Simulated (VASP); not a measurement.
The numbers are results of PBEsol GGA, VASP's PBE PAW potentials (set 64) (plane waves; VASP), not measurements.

Input for VASP

File POSCAR:
```
Ti2Pd
1
   -1.5416007378     1.5416007378     4.8813967204
    1.5416007378    -1.5416007378     4.8813967204
    1.5416007378     1.5416007378    -4.8813967204
Ti Pd
2 1
Direct
  0.6642779121   0.6642779121   0.0000000000
  0.3357220879   0.3357220879   0.0000000000
  0.0000000000   0.0000000000   0.0000000000
```

**KPOINTS**
```
k-points along high-symmetry lines
10
Line-mode
Reciprocal
  0.000000   0.000000   0.000000 ! GAMMA
  0.000000   0.000000   0.500000 ! X

  0.000000   0.000000   0.500000 ! X
  0.250000   0.250000   0.250000 ! P

  0.250000   0.250000   0.250000 ! P
  0.000000   0.500000   0.000000 ! N

  0.000000   0.500000   0.000000 ! N
  0.000000   0.000000   0.000000 ! GAMMA

  0.000000   0.000000   0.000000 ! GAMMA
  0.500000   0.500000  -0.500000 ! M

  0.500000   0.500000  -0.500000 ! M
  0.274558   0.725442  -0.274558 ! S

 -0.274558   0.274558   0.274558 ! S_0
  0.000000   0.000000   0.000000 ! GAMMA

  0.000000   0.000000   0.500000 ! X
 -0.049116   0.049116   0.500000 ! R

  0.500000   0.500000  -0.049116 ! G
  0.500000   0.500000  -0.500000 ! M
```

### INCAR
```
ALGO=Normal
EDIFF=1E-7
ENCUT=400
GGA=PS
ICHARG=11
ISMEAR=0
LASPH=.True.
LCHARG=.False.
LMAXMIX=4
LORBIT=11
LREAL=.False.
LWAVE=.False.
NELM=100
PREC=Accurate
SIGMA=0.05
SYSTEM=Ti2Pd
```

POTCAR, in this order: Ti_sv Pd (PBE.64 set). Program: vasp_std. Read from the step before: CHGCAR.

The resulting files:

OSZICAR:
```
       N       E                     dE             d eps       ncg     rms          rms(c)
DAV:   1     0.340969779683E+03    0.34097E+03   -0.15336E+04  3844   0.166E+03
DAV:   2     0.173030951869E+02   -0.32367E+03   -0.31554E+03  3905   0.482E+02
DAV:   3    -0.219483432244E+02   -0.39251E+02   -0.38101E+02  7032   0.140E+02
DAV:   4    -0.244628704719E+02   -0.25145E+01   -0.25038E+01  4896   0.329E+01
DAV:   5    -0.246240513993E+02   -0.16118E+00   -0.16093E+00  5580   0.649E+00
DAV:   6    -0.246261344210E+02   -0.20830E-02   -0.20796E-02  4873   0.860E-01
DAV:   7    -0.246262111677E+02   -0.76747E-04   -0.76738E-04  5652   0.141E-01
DAV:   8    -0.246262127216E+02   -0.15539E-05   -0.15532E-05  4935   0.174E-02
DAV:   9    -0.246262127861E+02   -0.64538E-07   -0.64410E-07  4869   0.297E-03
   1 F= -.24626213E+02 E0= -.24625526E+02  d E =-.137283E-02
```

### OUTCAR
```
 val. band max:        9.8669929268   @ k =  -0.0915   0.0915   0.0915

 cond. band min:       9.8896540898   @ k =   0.2222   0.2222   0.2778



 k-point     1 :       0.0000    0.0000    0.0000
  band No.  band energies     occupation
      1     -46.9489      2.00000
      2     -46.7863      2.00000
      3     -23.4802      2.00000
      4     -23.2440      2.00000
      5     -23.2440      2.00000
      6     -23.0611      2.00000
      7     -22.9770      2.00000
      8     -22.9770      2.00000
      9       2.6144      2.00000
     10       4.7528      2.00000
     11       4.8975      2.00000
     12       6.4713      2.00000
     13       6.4713      2.00000
     14       6.8382      2.00000
     15       7.1314      2.00000
     16       8.0934      2.00000
     17      10.6669      0.00000
     18      10.9193      0.00000
     19      10.9193      0.00000
     20      11.0877      0.00000
     21      11.6249      0.00000

 k-point     2 :       0.0000    0.0000    0.0556
  band No.  band energies     occupation
      1     -46.9451      2.00000
      2     -46.7871      2.00000
      3     -23.4789      2.00000
      4     -23.2540      2.00000
      5     -23.2518      2.00000
      6     -23.0504      2.00000
      7     -22.9886      2.00000
      8     -22.9807      2.00000
      9       2.7356      2.00000
     10       4.8010      2.00000
     11       4.9540      2.00000
     12       6.3661      2.00000
     13       6.4062      2.00000
     14       6.7795      2.00000
     15       7.3007      2.00000
     16       8.1772      2.00000
     17      10.4787      0.00000
     18      10.7951      0.00000
     19      10.9194      0.00000
     20      11.0467      0.00000
     21      11.1993      0.00000

 k-point     3 :       0.0000    0.0000    0.1111
  band No.  band energies     occupation
      1     -46.9351      2.00000
      2     -46.7904      2.00000
      3     -23.4758      2.00000
      4     -23.2757      2.00000
...
```

The density is held fixed in this step, so its total energy and stress have no physical meaning.

The structure comes from a computed database's Ti2Pd entry (I4/mmm); how it stands against other phases isn't given here. It was relaxed first.
